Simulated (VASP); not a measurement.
# BaBr2 (R3m) in VASP: notebook, part 2 of 2

VASP 6.6.1. The steps go on from the part before.

**3. Single point, HSE06**

File POSCAR:

```
BaBr2
1.0
    2.3164788329      1.3374196777      6.5140964441
   -2.3164788329      1.3374196777      6.5140964441
    0.0000000000     -2.6748393555      6.5140964441
Ba Br
1 2
Direct
    0.0003933183      0.0003933183      0.0003933183
    0.4264549893      0.4264549893      0.4264549893
    0.2398183591      0.2398183591      0.2398183591
```

File INCAR.step1:

```
PREC = Accurate
ENCUT = 520
EDIFF = 1E-5
ISMEAR = 0
SIGMA = 0.01
LREAL = F
LASPH = T
NELM = 100
ALGO = Normal
ISIF = 2
LWAVE = T
GGA = PE
NBANDS = 19
```

File INCAR.step2:

```
PREC = Accurate
ENCUT = 520
EDIFF = 1E-6
ISMEAR = 0
SIGMA = 0.01
LREAL = F
LASPH = T
NELM = 100
ALGO = Normal
ISIF = 2
LWAVE = F
LCHARG = T
GGA = PE
LHFCALC = T
HFSCREEN = 0.2079
PRECFOCK = Normal
LELF = T
LVHAR = T
ISTART = 1
NBANDS = 19
```

File KPOINTS:

```
Automatic mesh
0
Gamma
  4 4 4
```

Potentials or basis: VASP PAW PBE potentials, release 64 (Ba_sv, Br).

The run is started by

```bash
> cat potpaw_PBE.64/Ba_sv/POTCAR potpaw_PBE.64/Br/POTCAR > POTCAR
> cp INCAR.step1 INCAR
> mpirun -np 1 vasp_std > vasp.out
> cp INCAR.step2 INCAR
> mpirun -np 1 vasp_std > vasp.out
```

OUTCAR:

```text
PREC = Accurate
   ENCUT = 520
   EDIFF = 1E-6
   ISMEAR = 0
   LREAL = F
   LASPH = T
   NELM = 100
   ISIF = 2
   GGA = PE
   LHFCALC = T
   HFSCREEN = 0.2079
   PRECFOCK = Normal
   ISTART = 1

 ion  position               nearest neighbor table
   1  0.000  0.000  0.000-   2 3.23   2 3.23   2 3.23   3 3.24   3 3.24   3 3.24
   2  0.426  0.426  0.426-   1 3.23   1 3.23   1 3.23
[... 479 lines left out ...]

  FORCE on cell =-STRESS in cart. coord.  units (eV):
  Direction    XX          YY          ZZ          XY          YZ          ZX
  --------------------------------------------------------------------------------------
  -------------------------------------------------------------------------------------
  Total        0.7538259      0.7538259      0.5462005      0.0000000     -0.0000000      0.0000000
  in kB        9.9742482      9.9742482      7.2270525      0.0000000     -0.0000000      0.0000000
  external PRESSURE =       9.0585163 kB  Pullay stress =       0.0000000 kB

 VOLUME and BASIS-vectors are now :
 -----------------------------------------------------------------------------
  energy-cutoff  :      520.00
  volume of cell :      121.09
      direct lattice vectors                 reciprocal lattice vectors
     2.316478833  1.337419678  6.514096444     0.215844839  0.124618076  0.051171077
    -2.316478833  1.337419678  6.514096444    -0.215844839  0.124618076  0.051171077
     0.000000000 -2.674839356  6.514096444     0.000000000 -0.249236151  0.051171077

 POSITION                                       TOTAL-FORCE (eV/Angst)
 -----------------------------------------------------------------------------------
      0.00000     -0.00000      0.00769         0.000000      0.000000     -0.009394
      0.00000     -0.00000      8.33391         0.000000      0.000000     -0.045313
      0.00000     -0.00000      4.68660         0.000000     -0.000000      0.054707
 -----------------------------------------------------------------------------------
    total drift:                                0.000003      0.000012      0.000129

  FREE ENERGIE OF THE ION-ELECTRON SYSTEM (eV)
  ---------------------------------------------------
  free  energy   TOTEN  =       -13.0462560364 eV

  energy  without entropy=      -13.0462560364  energy(sigma->0) =      -13.04625604
```

OSZICAR.step1:

```text
N       E                     dE             d eps       ncg     rms          rms(c)
DAV:   1     0.159114790978E+03    0.15911E+03   -0.10076E+04   494   0.107E+03
DAV:   2     0.887866864474E+00   -0.15823E+03   -0.15339E+03   659   0.192E+02
DAV:   3    -0.112762435939E+02   -0.12164E+02   -0.12120E+02   606   0.596E+01
DAV:   4    -0.115625792549E+02   -0.28634E+00   -0.28601E+00   734   0.868E+00
DAV:   5    -0.115670807519E+02   -0.45015E-02   -0.45012E-02   634   0.843E-01    0.443E+00
DAV:   6    -0.112993594813E+02    0.26772E+00   -0.45417E-01   552   0.298E+00    0.265E+00
DAV:   7    -0.112850125348E+02    0.14347E-01   -0.29512E-01   612   0.266E+00    0.894E-01
DAV:   8    -0.113013329424E+02   -0.16320E-01   -0.25807E-02   515   0.105E+00    0.218E-01
DAV:   9    -0.113044448535E+02   -0.31119E-02   -0.24537E-03   572   0.323E-01    0.843E-02
DAV:  10    -0.113054354263E+02   -0.99057E-03   -0.73457E-04   509   0.156E-01    0.309E-02
DAV:  11    -0.113056326293E+02   -0.19720E-03   -0.20246E-04   545   0.748E-02    0.216E-02
DAV:  12    -0.113056416324E+02   -0.90031E-05   -0.87467E-06   594   0.177E-02
   1 F= -.11305642E+02 E0= -.11305642E+02  d E =-.207391E-26
```

Wall time 72 min (1 thread of Intel Xeon Platinum 8488C (Sapphire Rapids), shared host); peak memory 0.54 GiB.

What came out:

```yaml
Free_energy: -13.0463 eV
Pressure: 0.9 GPa
Largest_force: 0.055 eV/Å
Band_gap_on_the_k_mesh: 4.66 eV, direct
```

Forces in eV/Å, atoms in the order of the input:
```
Ba   0.000  0.000 -0.009
Br   0.000  0.000 -0.045
Br   0.000  0.000  0.055
```

Levels at points of the mesh, in eV from the valence-band top:
| k point | band 9 | band 10 | band 11 | band 12 | band 13 | band 14 | band 15 | band 16 |
| --- | --- | --- | --- | --- | --- | --- | --- | --- |
| (0.00, 0.00, 0.00) | -1.25 | -1.23 | -1.23 | 0.00 | 4.66 | 6.23 | 6.41 | 6.41 |
| (0.50, 0.00, 0.00) | -1.64 | -1.26 | -0.92 | -0.39 | 4.88 | 6.74 | 7.33 | 7.85 |
| (0.50, 0.50, 0.00) | -1.34 | -1.32 | -1.26 | -0.69 | 4.72 | 6.66 | 7.35 | 7.73 |
| (0.50, 0.50, 0.50) | -1.44 | -1.14 | -1.02 | -1.02 | 5.54 | 5.78 | 6.24 | 6.24 |

Caveat: the PAW data sets were made with another functional, which shifts forces and pressure a little; spin-orbit coupling is left out, which moves the levels of the heavy elements. A k mesh can miss the band edges.

**4. Single point, PBE**

File INCAR:

```
PREC = Accurate
ENCUT = 520
EDIFF = 1E-6
ISMEAR = 0
SIGMA = 0.5
LREAL = False
LASPH = True
NELM = 100
ALGO = Normal
ISIF = 2
LWAVE = False
LCHARG = False
GGA = PE
NBANDS = 19
```

File KPOINTS:

```
regular mesh
0
Gamma
  4 4 4
```

POSCAR is that of step 3.

Potentials or basis: VASP PAW PBE potentials, release 64 (Ba_sv, Br).

The run is started by

```bash
> cat potpaw_PBE.64/Ba_sv/POTCAR potpaw_PBE.64/Br/POTCAR > POTCAR
> mpirun -np 1 vasp_std > vasp.out
```

OUTCAR:

```text
PREC = Accurate
   ENCUT = 520
   EDIFF = 1E-6
   ISMEAR = 0
   LREAL = False
   LASPH = True
   NELM = 100
   ISIF = 2
   GGA = PE

 ion  position               nearest neighbor table
   1  0.000  0.000  0.000-   2 3.23   2 3.23   2 3.23   3 3.24   3 3.24   3 3.24
   2  0.426  0.426  0.426-   1 3.23   1 3.23   1 3.23
   3  0.240  0.240  0.240-   1 3.24   1 3.24   1 3.24

  LATTYP: Found a trigonal (rhomboedric) cell.
 ALAT       =     7.0418902335
 COS(alpha) =     0.7835746315

  Lattice vectors:

 A1 = (   2.3164788329,   1.3374196777,   6.5140964441)
 A2 = (  -2.3164788329,   1.3374196777,   6.5140964441)
 A3 = (   0.0000000000,  -2.6748393555,   6.5140964441)

Analysis of symmetry for initial positions (statically):
=====================================================================
 Subroutine PRICEL returns:
 Original cell was already a primitive cell.

 Routine SETGRP: Setting up the symmetry group for a
 trigonal (rhombohedral) supercell.

 Subroutine GETGRP returns: Found  6 space group operations
 (whereof  6 operations were pure point group operations)
 out of a pool of 12 trial point group operations.

The static configuration has the point symmetry C_3v.

Analysis of symmetry for dynamics (positions and initial velocities):
=====================================================================
 Subroutine PRICEL returns:
 Original cell was already a primitive cell.

 Routine SETGRP: Setting up the symmetry group for a
 trigonal (rhombohedral) supercell.

 Subroutine GETGRP returns: Found  6 space group operations
 (whereof  6 operations were pure point group operations)
 out of a pool of 12 trial point group operations.

The dynamic configuration has the point symmetry C_3v.

 Subroutine INISYM returns: Found  6 space group operations
 (whereof  6 operations are pure point group operations),
 and found     1 'primitive' translations

----------------------------------------------------------------------------------------

                                     Primitive cell

  volume of cell :     121.0881

  direct lattice vectors                    reciprocal lattice vectors
     2.316478833  1.337419678  6.514096444     0.215844839  0.124618076  0.051171077
    -2.316478833  1.337419678  6.514096444    -0.215844839  0.124618076  0.051171077
     0.000000000 -2.674839356  6.514096444     0.000000000 -0.249236151  0.051171077

  length of vectors
     7.041890233  7.041890233  7.041890234     0.254434939  0.254434939  0.254434939

  position of ions in fractional coordinates (direct lattice)
     0.000393318  0.000393318  0.000393318
     0.426454989  0.426454989  0.426454989
     0.239818359  0.239818359  0.239818359

  ion indices of the primitive-cell ions
   primitive index   ion index
                 1           1
                 2           2
                 3           3

----------------------------------------------------------------------------------------

 KPOINTS: regular mesh

Automatic generation of k-mesh.
 Grid dimensions read from file:
 generate k-points for:    4    4    4

 Generating k-lattice:

  Cartesian coordinates                     Fractional coordinates (reciprocal lattice)
     0.053961210  0.031154519  0.012792769     0.250000000  0.000000000 -0.000000000
    -0.053961210  0.031154519  0.012792769     0.000000000  0.250000000 -0.000000000
     0.000000000 -0.062309038  0.012792769     0.000000000  0.000000000  0.250000000

  Length of vectors
     0.063608735  0.063608735  0.063608735

  Shift w.r.t. Gamma in fractional coordinates (k-lattice)
     0.000000000  0.000000000  0.000000000

 Subroutine IBZKPT returns following result:
 ===========================================

 Found     13 irreducible k-points:

 Following reciprocal coordinates:
            Coordinates               Weight
  0.000000  0.000000  0.000000      1.000000
  0.250000  0.000000  0.000000      6.000000
  0.500000  0.000000  0.000000      3.000000
  0.250000  0.250000  0.000000      6.000000
  0.500000  0.250000  0.000000     12.000000
 -0.250000  0.250000  0.000000      6.000000
  0.500000  0.500000  0.000000      3.000000
  0.250000  0.250000  0.250000      2.000000
  0.500000  0.250000  0.250000      6.000000
 -0.250000  0.250000  0.250000      6.000000
  0.500000  0.500000  0.250000      6.000000
 -0.250000  0.500000  0.250000      6.000000
  0.500000  0.500000  0.500000      1.000000
   k-points           NKPTS =     13   k-points in BZ     NKDIM =     13   number of bands    NBANDS=     19
   number of dos      NEDOS =    301   number of ions     NIONS =      3
   total plane-waves  NPLWV = 157464
   dimension x,y,z NGX =    54 NGY =   54 NGZ =   54
   dimension x,y,z NGXF=   108 NGYF=  108 NGZF=  108
   ions per type =               1   2
   NGX,Y,Z   is equivalent  to a cutoff of  12.75, 12.75, 12.75 a.u.
   NGXF,Y,Z  is equivalent  to a cutoff of  25.50, 25.50, 25.50 a.u.
 SYSTEM =  unknown system
   PREC   = accura    normal or accurate (medium, high low for compatibility)
   ISTART =      0    job   : 0-new  1-cont  2-samecut
   ICHARG =      2    charge: 1-file 2-atom 10-const
   ISPIN  =      1    spin polarized calculation?
   LNONCOLLINEAR =      F non collinear calculations
   LSORBIT =      F    spin-orbit coupling
   LASPH  =      T    aspherical Exc in radial PAW
   ENCUT  =  520.0 eV  38.22 Ry    6.18 a.u.  13.09 13.09 13.09*2*pi/ulx,y,z
   NELM   =    100;   NELMIN=  2; NELMDL= -5     # of ELM steps
   EDIFF  = 0.1E-05   stopping-criterion for ELM
   LREAL  =      F    real-space projection
   EDIFFG = 0.1E-04   stopping-criterion for IOM
   NSW    =      0    number of steps for IOM
   IBRION =     -1    ionic relax: 0-MD 1-quasi-New 2-CG
   NFREE  =      0    steps in history (QN), initial steepest desc. (CG)
   ISIF   =      2    stress and relaxation
   ISYM   =      2    0-nonsym 1-usesym 2-fastsym
   POTIM  = 0.5000    time-step for ionic-motion
   TEBEG  =    0.0;   TEEND  =   0.0 temperature during run
   PSTRESS=    0.0 pullay stress
   NELECT =      24.0000    total number of electrons
   NUPDOWN=      -1.0000    fix difference up-down
   EMIN   =  10.00;   EMAX   =-10.00  energy-range for DOS
   EFERMI =   0.00;   METHOD = LEGACY
   ISMEAR =     0;   SIGMA  =   0.50  broadening in eV -4-tet -1-fermi 0-gaus
   EFERMI_NEDOS =   21; number of points for ismear=-14 and -15
   IALGO  =     38    algorithm
   IMIX   =      4    mixing-type and parameters
     AMIX     =   0.40;   BMIX     =  1.00
     AMIX_MAG =   1.60;   BMIX_MAG =  1.00
  volume/ion in A,a.u.               =      40.36       272.38
  Fermi-wavevector in a.u.,A,eV,Ry     =   0.954505  1.803752 12.395986  0.911079
  Thomas-Fermi vector in A             =   2.083257
   LORBIT       =      0    0 simple, 1 ext, 2 COOP (PROOUT), +10 PAW based schemes
   GGA     = PE    functional components
   LHFCALC =     F    Hartree Fock is set to
   AEXX    =    0.0000 exact exchange contribution
   IVDW    =     0    specifies the selected vdW correction
   LEPSILON=     F    determine dielectric tensor
   LRPA    =     F    only Hartree local field effects (RPA)
 non-spin polarized calculation
 Gauss-broadening in eV      SIGMA  =   0.50
  energy-cutoff  :      520.00
  volume of cell :      121.09
 maximum number of plane-waves:      3282
 NGX is ok and might be reduce to    54
   NGX = 27   NGY = 27   NGZ = 27

 number of electron      24.0000000 magnetization

 Free energy of the ion-electron system (eV)
  ---------------------------------------------------
  ext. energy  EPLUGINS =         0.00000000
  ---------------------------------------------------
  free energy    TOTEN  =       -11.30564584 eV

  energy without entropy =      -11.30564579  energy(sigma->0) =      -11.30564581

 E-fermi :   1.4157     XC(G=0):  -7.5485

 val. band max:       -0.3434274043   @ k =   0.0000   0.0000   0.0000
 cond. band min:       3.2785022690   @ k =   0.0000   0.0000   0.0000
 fundamental gap:      3.6219296733
 Fermi energy:         1.4157339555

 k-point     1 :       0.0000    0.0000    0.0000
  band No.  band energies     occupation
      1     -26.7882      2.00000
      2     -13.6469      2.00000
      3     -13.6073      2.00000
      4     -11.9214      2.00000
      5     -11.9214      2.00000
      6     -11.4665      2.00000
[... 263 lines left out ...]
      6     -11.4940      2.00000
[... 11 lines left out ...]
     18       5.3737      0.00000
     19       5.7607      0.00000

------------------------ aborting loop because EDIFF is reached ----------------------------------------

  FORCE on cell =-STRESS in cart. coord.  units (eV):
  Direction    XX          YY          ZZ          XY          YZ          ZX
  --------------------------------------------------------------------------------------
  -------------------------------------------------------------------------------------
  Total        0.9651552      0.9651552      0.9139599      0.0000000     -0.0000000      0.0000000
  in kB       12.7704521     12.7704521     12.0930616      0.0000000     -0.0000000      0.0000000
  external PRESSURE =      12.5446552 kB  Pullay stress =       0.0000000 kB

 VOLUME and BASIS-vectors are now :
 -----------------------------------------------------------------------------
  energy-cutoff  :      520.00
  volume of cell :      121.09
      direct lattice vectors                 reciprocal lattice vectors
     2.316478833  1.337419678  6.514096444     0.215844839  0.124618076  0.051171077
    -2.316478833  1.337419678  6.514096444    -0.215844839  0.124618076  0.051171077
     0.000000000 -2.674839356  6.514096444     0.000000000 -0.249236151  0.051171077

 POSITION                                       TOTAL-FORCE (eV/Angst)
 -----------------------------------------------------------------------------------
      0.00000     -0.00000      0.00769         0.000000      0.000000     -0.008812
      0.00000     -0.00000      8.33391         0.000000     -0.000000      0.030495
      0.00000     -0.00000      4.68660         0.000000      0.000000     -0.021683
 -----------------------------------------------------------------------------------
    total drift:                               -0.000000      0.000000      0.000157

  FREE ENERGIE OF THE ION-ELECTRON SYSTEM (eV)
  ---------------------------------------------------
  free  energy   TOTEN  =       -11.3056458381 eV

  energy  without entropy=      -11.3056457891  energy(sigma->0) =      -11.30564581
```

stdout:

```text
POSCAR found type information on POSCAR BaBr
 POSCAR found :  2 types and       3 ions
 scaLAPACK will be used
 LDA part: xc-table for (Slater+PW92), standard interpolation
 POSCAR, INCAR and KPOINTS ok, starting setup
 FFT: planning ... GRIDC
 FFT: planning ... GRID_SOFT
 FFT: planning ... GRID
 WAVECAR not read
 entering main loop
```

Wall time 53 s (1 thread of Intel Xeon Platinum 8488C (Sapphire Rapids), shared host); peak memory 0.38 GiB.

What came out:

- Free energy: -11.3056 eV
- Pressure: 1.3 GPa
- Largest force: 0.030 eV/Å
- Band gap on the k mesh: 3.62 eV, direct

Forces in eV/Å, atoms in the order of the input:
```
Ba   0.000  0.000 -0.009
Br   0.000  0.000  0.030
Br   0.000  0.000 -0.022
```

Levels at points of the mesh, in eV from the valence-band top:
| k point | band 10 | band 11 | band 12 | band 13 | band 14 | band 15 |
| --- | --- | --- | --- | --- | --- | --- |
| (0.00, 0.00, 0.00) | -1.17 | -1.17 | 0.00 | 3.62 | 5.02 | 5.21 |
| (0.50, 0.00, 0.00) | -1.19 | -0.86 | -0.37 | 3.81 | 5.57 | 6.05 |
| (0.50, 0.50, 0.00) | -1.24 | -1.19 | -0.65 | 3.65 | 5.46 | 6.07 |
| (0.50, 0.50, 0.50) | -1.08 | -0.96 | -0.96 | 4.49 | 4.62 | 5.05 |

Caveat: spin-orbit coupling is left out, which moves the levels of the heavy elements. A k mesh can miss the band edges.

**5. Summary**

```tsv
level	smearing	grid for exact exchange (PRECFOCK)	screening parameter	gap on the mesh (eV)	pressure (GPa)	largest force (eV/Å)
PBE	gaussian 0.01 eV	-	-	3.62	1.3	0.03
HSE06	gaussian 0.01 eV	Normal	0.2079 1/Å	4.66	0.9	0.05
PBE	gaussian 0.5 eV	-	-	3.62	1.3	0.03
```

Alike in all rows: task single point; potentials or basis VASP PAW PBE potentials, release 64 (Ba_sv, Br); no spin polarisation; cell as given; k mesh 4 × 4 × 4; cutoff (eV) 520.

On the cell as given the gap runs from 3.62 eV (PBE) to 4.66 eV (HSE06). The pressure there spans 0.9 GPa (HSE06) to 1.3 GPa (PBE); a positive pressure means that this level wants a larger cell, a negative one a smaller.

Caveats: spin-orbit coupling is left out, which moves the levels of the heavy elements; the PAW data sets were made with another functional, which shifts forces and pressure a little (some runs).

Total energies depend on the potentials used, so only differences within one code and one set of settings carry meaning.
